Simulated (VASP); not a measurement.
These are HSE06 screened hybrid, VASP's PBE PAW potentials (set 64) (plane waves; VASP) values and carry that method's errors.

The input files of a VASP run:

**KPOINTS**
```
Automatic mesh
0
G
  7 7 7
```

POSCAR:
```
BP
1
    0.0000000000     2.2275470000     2.2275470000
    2.2275470000     0.0000000000     2.2275470000
    2.2275470000     2.2275470000     0.0000000000
B P
1 1
Direct
  0.0000000000   0.0000000000   0.0000000000
  0.2500000000   0.2500000000   0.2500000000
```

**INCAR**
```
SYSTEM=BP
PREC=Accurate; ENCUT=400; LREAL=F
LASPH=T; ISYM=3
EDIFF=1E-6; NELM=100; ALGO=Normal
ISMEAR=0; SIGMA=0.01
GGA=PE; LHFCALC=T; AEXX=0.25
HFSCREEN=0.2; PRECFOCK=Fast
ISIF=2
LWAVE=F; LCHARG=F
```

POTCAR, in this order: B P (PBE.64 set). Program: vasp_std.

Output

OSZICAR:
```
       N       E                     dE             d eps       ncg     rms          rms(c)
DAV:   1    -0.154725053534E+03   -0.15473E+03   -0.36495E+03   320   0.742E+02
DAV:   2    -0.174570630037E+03   -0.19846E+02   -0.19069E+02   536   0.100E+02
DAV:   3    -0.174753148701E+03   -0.18252E+00   -0.18252E+00   368   0.129E+01
DAV:   4    -0.174753599624E+03   -0.45092E-03   -0.45088E-03   496   0.623E-01
DAV:   5    -0.159429781488E+02    0.15881E+03   -0.19091E+00   368   0.106E+01    0.914E+00
DAV:   6    -0.149566493829E+02    0.98633E+00   -0.17170E+00   376   0.836E+00    0.545E+00
DAV:   7    -0.148637324336E+02    0.92917E-01   -0.63581E-01   408   0.467E+00    0.291E+00
DAV:   8    -0.148534522809E+02    0.10280E-01   -0.70302E-02   416   0.174E+00    0.157E+00
DAV:   9    -0.148460681718E+02    0.73841E-02   -0.11367E-02   384   0.751E-01    0.935E-01
DAV:  10    -0.148443975231E+02    0.16706E-02   -0.41228E-03   344   0.423E-01    0.606E-01
DAV:  11    -0.148441679341E+02    0.22959E-03   -0.82926E-04   376   0.201E-01    0.384E-01
DAV:  12    -0.148441247660E+02    0.43168E-04   -0.13288E-04   416   0.899E-02    0.231E-01
DAV:  13    -0.148441216758E+02    0.30902E-05   -0.42289E-05   392   0.519E-02    0.134E-01
DAV:  14    -0.148441275436E+02   -0.58678E-05   -0.14251E-05   392   0.310E-02    0.764E-02
DAV:  15    -0.148441319814E+02   -0.44378E-05   -0.41225E-06   376   0.182E-02    0.434E-02
DAV:  16    -0.148441344337E+02   -0.24523E-05   -0.13959E-06   344   0.112E-02    0.248E-02
DAV:  17    -0.148441355603E+02   -0.11266E-05   -0.54050E-07   184   0.735E-03    0.142E-02
DAV:  18    -0.148441361073E+02   -0.54696E-06   -0.24093E-07   176   0.493E-03
   1 F= -.14844136E+02 E0= -.14844136E+02  d E =-.905298E-90
```

File OUTCAR:
```
------------------------ aborting loop because EDIFF is reached ----------------------------------------
  FORCE on cell =-STRESS in cart. coord.  units (eV):
  Direction    XX          YY          ZZ          XY          YZ          ZX
  --------------------------------------------------------------------------------------
  Total        1.1238573      1.1238573      1.1238573     -0.0000000      0.0000000      0.0000000
  in kB       81.4537600     81.4537600     81.4537600     -0.0000000      0.0000000      0.0000000
  external PRESSURE =      81.4537600 kB  Pullay stress =       0.0000000 kB
  volume of cell :       22.11
      direct lattice vectors                 reciprocal lattice vectors
     0.000000000  2.227547000  2.227547000    -0.224462155  0.224462155  0.224462155
     2.227547000  0.000000000  2.227547000     0.224462155 -0.224462155  0.224462155
     2.227547000  2.227547000  0.000000000     0.224462155  0.224462155 -0.224462155
  FREE ENERGIE OF THE ION-ELECTRON SYSTEM (eV)
  ---------------------------------------------------
  free  energy   TOTEN  =       -14.8441361073 eV

  energy  without entropy=      -14.8441361073  energy(sigma->0) =      -14.84413611

  exchange ACFDT corr.  =         0.00000000  see jH, gK, PRB 81, 115126
```
(Selected blocks of OUTCAR.)

At this cut-off the stress carries a Pulay error, which pulls relaxed volumes low.

The structure is a computed database's zinc-blende BP entry with its cell scaled; how it stands against other phases isn't given here. The cell was not relaxed at this level: it is compressed, and the large positive pressure comes mainly from that.
